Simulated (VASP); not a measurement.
# Ta13O2 in VASP: relaxation of the atoms with PBE

Aim: the relaxation of the atoms of Ta13O2 with PBE.

Everything below comes from runs of VASP 6.6.1. Logs are shortened: lines on timing, memory, paths and dates and some standing lists are left out, and cuts for length are marked.

## (1) The structure

The cell holds a slab with vacuum, 15 atoms: a = 4.695 Å, b = 4.695 Å, c = 25.501 Å, α = 90.00°, β = 90.00°, γ = 120.00°.

The cell was built by a generator and needn't be a form met in nature.

## (2) Relaxation of the atoms, PBE

File INCAR:

```
SYSTEM = Ta13O2
PREC = Accurate
ENCUT = 520
EDIFF = 1E-5
ISMEAR = 1
SIGMA = 0.1
LREAL = .FALSE.
LASPH = .TRUE.
NELM = 80
ALGO = Normal
ISIF = 2
LWAVE = .FALSE.
LCHARG = .FALSE.
GGA = PE
IBRION = 2
NSW = 40
EDIFFG = -0.04
NCORE = 4
```

File KPOINTS:

```
Automatic mesh
0
G
  8 8 1
  0 0 0
```

File POSCAR:

```
Ta13O2
1.0
    4.6951890271      0.0000000000      0.0000000000
   -2.3475945135      4.0661529730      0.0000000000
    0.0000000000      0.0000000000     25.5008173623
Ta O
13 2
Direct
    0.0000000000      0.0000000000      0.2745010052
    0.6666666667      0.3333333333      0.3120841710
    0.3333333333      0.6666666667      0.3496673368
    0.0000000000      0.0000000000      0.3872505026
    0.6666666667      0.3333333333      0.4248336684
    0.3333333333      0.6666666667      0.4624168342
    0.0000000000      0.0000000000      0.5000000000
    0.6666666667      0.3333333333      0.5375831658
    0.3333333333      0.6666666667      0.5751663316
    0.0000000000      0.0000000000      0.6127494974
    0.6666666667      0.3333333333      0.6503326632
    0.3333333333      0.6666666667      0.6879158290
    0.0000000000      0.0000000000      0.7254989948
    0.3333333333      0.6666666667      0.7607919812
    0.6666666667      0.3333333333      0.2392080188
```

Potentials or basis: VASP PAW PBE potentials, release 64 (Ta_pv, O).

Launch:

```bash
$ cat potpaw_PBE.64/Ta_pv/POTCAR potpaw_PBE.64/O/POTCAR > POTCAR
$ mpirun -np 8 vasp_std > vasp.out
```

OUTCAR:

```text
SYSTEM = Ta13O2
   PREC = Accurate
   ENCUT = 520
   EDIFF = 1E-5
   ISMEAR = 1
   LREAL = .FALSE.
   LASPH = .TRUE.
   NELM = 80
   ISIF = 2
   GGA = PE
   IBRION = 2
   NSW = 40
   EDIFFG = -0.04

 ion  position               nearest neighbor table
   1  0.000  0.000  0.275-   2 2.88   2 2.88   2 2.88   4 2.88   3 3.32   3 3.32   3 3.32
   2  0.667  0.333  0.312-  15 1.86   3 2.88   1 2.88   3 2.88   1 2.88   1 2.88   5 2.88   3 2.88
                             4 3.32   4 3.32   4 3.32
   3  0.333  0.667  0.350-   2 2.88   4 2.88   2 2.88   4 2.88   4 2.88   6 2.88   2 2.88   5 3.32
                             1 3.32   5 3.32   1 3.32   1 3.32   5 3.32
   4  0.000  0.000  0.387-   3 2.88   5 2.88   3 2.88   5 2.88   3 2.88   5 2.88   1 2.88   7 2.88
                             2 3.32   6 3.32   2 3.32   6 3.32   2 3.32   6 3.32
   5  0.667  0.333  0.425-   6 2.88   4 2.88   6 2.88   4 2.88   4 2.88   2 2.88   8 2.88   6 2.88
                             3 3.32   7 3.32   3 3.32   7 3.32   7 3.32   3 3.32
   6  0.333  0.667  0.462-   5 2.88   7 2.88   5 2.88   7 2.88   7 2.88   3 2.88   9 2.88   5 2.88
                             8 3.32   4 3.32   8 3.32   4 3.32   4 3.32   8 3.32
   7  0.000  0.000  0.500-   6 2.88   8 2.88   6 2.88   8 2.88   8 2.88   6 2.88   4 2.88  10 2.88
                             9 3.32   5 3.32   9 3.32   5 3.32   5 3.32   9 3.32
   8  0.667  0.333  0.538-   9 2.88   7 2.88   9 2.88   7 2.88   7 2.88  11 2.88   5 2.88   9 2.88
                             6 3.32  10 3.32   6 3.32  10 3.32  10 3.32   6 3.32
   9  0.333  0.667  0.575-   8 2.88  10 2.88   8 2.88  10 2.88  10 2.88  12 2.88   6 2.88   8 2.88
                            11 3.32   7 3.32  11 3.32   7 3.32   7 3.32  11 3.32
  10  0.000  0.000  0.613-  11 2.88   9 2.88  11 2.88   9 2.88  11 2.88   9 2.88  13 2.88   7 2.88
                            12 3.32   8 3.32  12 3.32   8 3.32  12 3.32   8 3.32
  11  0.667  0.333  0.650-  12 2.88  10 2.88  12 2.88  10 2.88  10 2.88   8 2.88  12 2.88   9 3.32
                            13 3.32   9 3.32  13 3.32  13 3.32   9 3.32
  12  0.333  0.667  0.688-  14 1.86  11 2.88  13 2.88  11 2.88  13 2.88  13 2.88   9 2.88  11 2.88
                            10 3.32  10 3.32  10 3.32
  13  0.000  0.000  0.725-  12 2.88  12 2.88  12 2.88  10 2.88  11 3.32  11 3.32  11 3.32
  14  0.333  0.667  0.761-  12 1.86
  15  0.667  0.333  0.239-   2 1.86

  LATTYP: Found a hexagonal cell.
 ALAT       =     4.6951890271
 C/A-ratio  =     5.4312653261

  Lattice vectors:

 A1 = (   4.6951890271,   0.0000000000,   0.0000000000)
 A2 = (  -2.3475945135,   4.0661529730,   0.0000000000)
 A3 = (   0.0000000000,   0.0000000000,  25.5008173623)

Analysis of symmetry for initial positions (statically):
=====================================================================
 Subroutine PRICEL returns:
 Original cell was already a primitive cell.

 Routine SETGRP: Setting up the symmetry group for a
 hexagonal supercell.

 Subroutine GETGRP returns: Found 12 space group operations
 (whereof 12 operations were pure point group operations)
 out of a pool of 24 trial point group operations.

The static configuration has the point symmetry D_3d.

Analysis of symmetry for dynamics (positions and initial velocities):
=====================================================================
 Subroutine PRICEL returns:
 Original cell was already a primitive cell.

 Routine SETGRP: Setting up the symmetry group for a
 hexagonal supercell.

 Subroutine GETGRP returns: Found 12 space group operations
 (whereof 12 operations were pure point group operations)
 out of a pool of 24 trial point group operations.

The dynamic configuration has the point symmetry D_3d.

 Subroutine INISYM returns: Found 12 space group operations
 (whereof 12 operations are pure point group operations),
 and found     1 'primitive' translations

----------------------------------------------------------------------------------------

                                     Primitive cell

  volume of cell :     486.8452

  direct lattice vectors                    reciprocal lattice vectors
     4.695189027  0.000000000  0.000000000     0.212983970  0.122966353  0.000000000
    -2.347594513  4.066152973  0.000000000     0.000000000  0.245932705  0.000000000
     0.000000000  0.000000000 25.500817362     0.000000000  0.000000000  0.039214429

  length of vectors
     4.695189027  4.695189027 25.500817362     0.245932705  0.245932705  0.039214429

  position of ions in fractional coordinates (direct lattice)
     0.000000000  0.000000000  0.274501005
     0.666666667  0.333333333  0.312084171
     0.333333333  0.666666667  0.349667337
     0.000000000  0.000000000  0.387250503
     0.666666667  0.333333333  0.424833668
     0.333333333  0.666666667  0.462416834
     0.000000000  0.000000000  0.500000000
     0.666666667  0.333333333  0.537583166
     0.333333333  0.666666667  0.575166332
     0.000000000  0.000000000  0.612749497
     0.666666667  0.333333333  0.650332663
     0.333333333  0.666666667  0.687915829
     0.000000000  0.000000000  0.725498995
     0.333333333  0.666666667  0.760791981
     0.666666667  0.333333333  0.239208019

  ion indices of the primitive-cell ions
   primitive index   ion index
                 1           1
                 2           2
                 3           3
                 4           4
                 5           5
                 6           6
                 7           7
                 8           8
                 9           9
                10          10
                11          11
                12          12
                13          13
                14          14
                15          15

----------------------------------------------------------------------------------------

 KPOINTS: Automatic mesh

Automatic generation of k-mesh.
 Grid dimensions read from file:
 generate k-points for:    8    8    1

 Generating k-lattice:

  Cartesian coordinates                     Fractional coordinates (reciprocal lattice)
     0.026622996  0.015370794  0.000000000     0.125000000  0.000000000  0.000000000
     0.000000000  0.030741588  0.000000000     0.000000000  0.125000000  0.000000000
     0.000000000  0.000000000  0.039214429     0.000000000  0.000000000  1.000000000

  Length of vectors
     0.030741588  0.030741588  0.039214429

  Shift w.r.t. Gamma in fractional coordinates (k-lattice)
     0.000000000  0.000000000  0.000000000

 Subroutine IBZKPT returns following result:
 ===========================================

 Found     10 irreducible k-points:

 Following reciprocal coordinates:
            Coordinates               Weight
  0.000000  0.000000  0.000000      1.000000
  0.125000  0.000000  0.000000      6.000000
  0.250000  0.000000  0.000000      6.000000
  0.375000  0.000000  0.000000      6.000000
  0.500000  0.000000  0.000000      3.000000
  0.125000  0.125000  0.000000      6.000000
  0.250000  0.125000  0.000000     12.000000
  0.375000  0.125000  0.000000     12.000000
  0.250000  0.250000  0.000000      6.000000
  0.375000  0.250000  0.000000      6.000000
   k-points           NKPTS =     10   k-points in BZ     NKDIM =     10   number of bands    NBANDS=     94
   number of dos      NEDOS =    301   number of ions     NIONS =     15
   total plane-waves  NPLWV = 248832
   dimension x,y,z NGX =    36 NGY =   36 NGZ =  192
   dimension x,y,z NGXF=    72 NGYF=   72 NGZF=  384
   ions per type =              13   2
   NGX,Y,Z   is equivalent  to a cutoff of  12.75, 12.75, 12.52 a.u.
   NGXF,Y,Z  is equivalent  to a cutoff of  25.49, 25.49, 25.03 a.u.
 SYSTEM =  Ta13O2
   PREC   = accura    normal or accurate (medium, high low for compatibility)
   ISTART =      0    job   : 0-new  1-cont  2-samecut
   ICHARG =      2    charge: 1-file 2-atom 10-const
   ISPIN  =      1    spin polarized calculation?
   LNONCOLLINEAR =      F non collinear calculations
   LSORBIT =      F    spin-orbit coupling
   LASPH  =      T    aspherical Exc in radial PAW
   ENCUT  =  520.0 eV  38.22 Ry    6.18 a.u.   8.73  8.73 47.41*2*pi/ulx,y,z
   NELM   =     80;   NELMIN=  2; NELMDL= -5     # of ELM steps
   EDIFF  = 0.1E-04   stopping-criterion for ELM
   LREAL  =      F    real-space projection
   EDIFFG = -.4E-01   stopping-criterion for IOM
   NSW    =     40    number of steps for IOM
   IBRION =      2    ionic relax: 0-MD 1-quasi-New 2-CG
   NFREE  =      1    steps in history (QN), initial steepest desc. (CG)
   ISIF   =      2    stress and relaxation
   ISYM   =      2    0-nonsym 1-usesym 2-fastsym
   POTIM  = 0.5000    time-step for ionic-motion
   TEBEG  =    0.0;   TEEND  =   0.0 temperature during run
   PSTRESS=    0.0 pullay stress
   NELECT =     155.0000    total number of electrons
   NUPDOWN=      -1.0000    fix difference up-down
   EMIN   =  10.00;   EMAX   =-10.00  energy-range for DOS
   EFERMI =   0.00;   METHOD = LEGACY
   ISMEAR =     1;   SIGMA  =   0.10  broadening in eV -4-tet -1-fermi 0-gaus
   EFERMI_NEDOS =   21; number of points for ismear=-14 and -15
   IALGO  =     38    algorithm
   IMIX   =      4    mixing-type and parameters
     AMIX     =   0.40;   BMIX     =  1.00
     AMIX_MAG =   1.60;   BMIX_MAG =  1.00
  volume/ion in A,a.u.               =      32.46       219.03
  Fermi-wavevector in a.u.,A,eV,Ry     =   1.117863  2.112454 17.002069  1.249617
  Thomas-Fermi vector in A             =   2.254489
   LORBIT       =      0    0 simple, 1 ext, 2 COOP (PROOUT), +10 PAW based schemes
   GGA     = PE    functional components
   LHFCALC =     F    Hartree Fock is set to
   AEXX    =    0.0000 exact exchange contribution
   IVDW    =     0    specifies the selected vdW correction
   LEPSILON=     F    determine dielectric tensor
   LRPA    =     F    only Hartree local field effects (RPA)
 conjugate gradient relaxation of ions
 non-spin polarized calculation
 Methfessel and Paxton  Order N= 1 SIGMA  =   0.10
  energy-cutoff  :      520.00
  volume of cell :      486.85
 maximum number of plane-waves:     13140
 NGX is ok and might be reduce to    36
   NGX = 17   NGY = 17   NGZ = 95

--------------------------------------- Ionic step        1  -------------------------------------------

 number of electron     154.9999965 magnetization

 Free energy of the ion-electron system (eV)
  ---------------------------------------------------
  ext. energy  EPLUGINS =         0.00000000
  ---------------------------------------------------
  free energy    TOTEN  =      -162.89690742 eV

  energy without entropy =     -162.88887986  energy(sigma->0) =     -162.89423156

------------------------ aborting loop because EDIFF is reached ----------------------------------------

  FORCE on cell =-STRESS in cart. coord.  units (eV):
  Direction    XX          YY          ZZ          XY          YZ          ZX
  --------------------------------------------------------------------------------------
  -------------------------------------------------------------------------------------
  Total       -7.7412914     -7.7412914     -4.4614495     -0.0000000      0.0000000      0.0000000
  in kB      -25.4761091    -25.4761091    -14.6823533     -0.0000000      0.0000000      0.0000000
  external PRESSURE =     -21.8781905 kB  Pullay stress =       0.0000000 kB
[... 128 lines left out ...]
  FREE ENERGIE OF THE ION-ELECTRON SYSTEM (eV)
  ---------------------------------------------------
  free  energy   TOTEN  =      -163.7132445864 eV

  energy  without entropy=     -163.7179282361  energy(sigma->0) =     -163.71480580

[... ionic steps 4 to 7 ...]

--------------------------------------- Ionic step        8  -------------------------------------------

 number of electron     154.9999982 magnetization

------------------------ aborting loop because EDIFF is reached ----------------------------------------
[... 93 lines left out ...]
--------------------------------------- Ionic step       10  -------------------------------------------

 number of electron     154.9999982 magnetization

 Free energy of the ion-electron system (eV)
  ---------------------------------------------------
  ext. energy  EPLUGINS =         0.00000000
  ---------------------------------------------------
  free energy    TOTEN  =      -163.84100582 eV

  energy without entropy =     -163.84361122  energy(sigma->0) =     -163.84187429

 E-fermi :   0.3582     XC(G=0):  -7.1992

 val. band max:        0.3124985598   @ k =   0.2500   0.0000   0.0000
 cond. band min:       0.3603325777   @ k =   0.5000   0.0000   0.0000
 fundamental gap:      0.0478340180
 Fermi energy:         0.3582113226

 k-point     1 :       0.0000    0.0000    0.0000
  band No.  band energies     occupation
      1     -34.3521      2.00000
      2     -34.3461      2.00000
      3     -34.3127      2.00000
      4     -34.3127      2.00000
      5     -34.3126      2.00000
      6     -34.3126      2.00000
[... 909 lines left out ...]
     88       2.1938     -0.00000
     89       2.5592      0.00000
 [bands above 89 left out]

------------------------ aborting loop because EDIFF is reached ----------------------------------------

  FORCE on cell =-STRESS in cart. coord.  units (eV):
  Direction    XX          YY          ZZ          XY          YZ          ZX
  --------------------------------------------------------------------------------------
  -------------------------------------------------------------------------------------
  Total       -1.5767007     -1.5767007     -0.4297766     -0.0000000     -0.0000000      0.0000000
  in kB       -5.1888240     -5.1888240     -1.4143682     -0.0000000     -0.0000000      0.0000000
  external PRESSURE =      -3.9306721 kB  Pullay stress =       0.0000000 kB
[... 30 lines left out ...]
  FREE ENERGIE OF THE ION-ELECTRON SYSTEM (eV)
  ---------------------------------------------------
  free  energy   TOTEN  =      -163.8410058231 eV

  energy  without entropy=     -163.8436112216  energy(sigma->0) =     -163.84187429

 reached required accuracy - stopping structural energy minimisation
```

Wall time 17 min (8 MPI ranks of AMD EPYC 7R13 (Zen 3), shared host); peak memory 0.21 GiB.

What came out:

* Free energy: -163.8410 eV
* Energy gained by relaxing: 62.9 meV/atom
* Ionic steps: 10
* Largest force after relaxing: 0.025 eV/Å
* Band gap on the k mesh: none (metal or under the smearing width)

Forces in eV/Å, atoms in the order of the input:
```
Ta   0.000  0.000 -0.013
Ta   0.000  0.000  0.004
Ta   0.000  0.000  0.025
Ta   0.000  0.000 -0.007
Ta   0.000  0.000  0.023
Ta   0.000  0.000 -0.007
Ta   0.000  0.000  0.000
Ta   0.000  0.000  0.007
Ta   0.000  0.000 -0.023
Ta   0.000  0.000  0.007
Ta   0.000  0.000 -0.025
Ta   0.000  0.000 -0.004
Ta   0.000  0.000  0.013
O    0.000  0.000 -0.018
O    0.000  0.000  0.018
```

Step by step:
```
step  energy change (eV)  largest force (eV/Å)  pressure (GPa)
   1              0.0000                2.2051           -2.19
   2             -0.6081                1.5392           -1.39
   3             -0.8163                0.9337           -0.39
   4             -0.8168                0.8483           -0.45
   5             -0.9000                0.4708           -0.48
   6             -0.9355                0.2449           -0.46
   7             -0.9426                0.2051           -0.32
   8             -0.9426                0.1885           -0.33
   9             -0.9375                0.4167           -0.53
  10             -0.9441                0.0248           -0.39
```

Final structure:
```
Ta O
1.0
     4.69519    0.00000    0.00000
    -2.34759    4.06615    0.00000
     0.00000    0.00000   25.50082
Ta O
13 2
Direct
  0.00000 0.00000 0.28478
  0.66667 0.33333 0.30728
  0.33333 0.66667 0.34747
  0.00000 0.00000 0.38767
  0.66667 0.33333 0.42738
  0.33333 0.66667 0.46244
  0.00000 0.00000 0.50000
  0.66667 0.33333 0.53756
  0.33333 0.66667 0.57262
  0.00000 0.00000 0.61233
  0.66667 0.33333 0.65253
  0.33333 0.66667 0.69272
  0.00000 0.00000 0.71522
  0.33333 0.66667 0.76446
  0.66667 0.33333 0.23554
```

Caveat: an odd number of electrons without spin polarisation forces a metal; a magnetic or distorted state may lie lower.
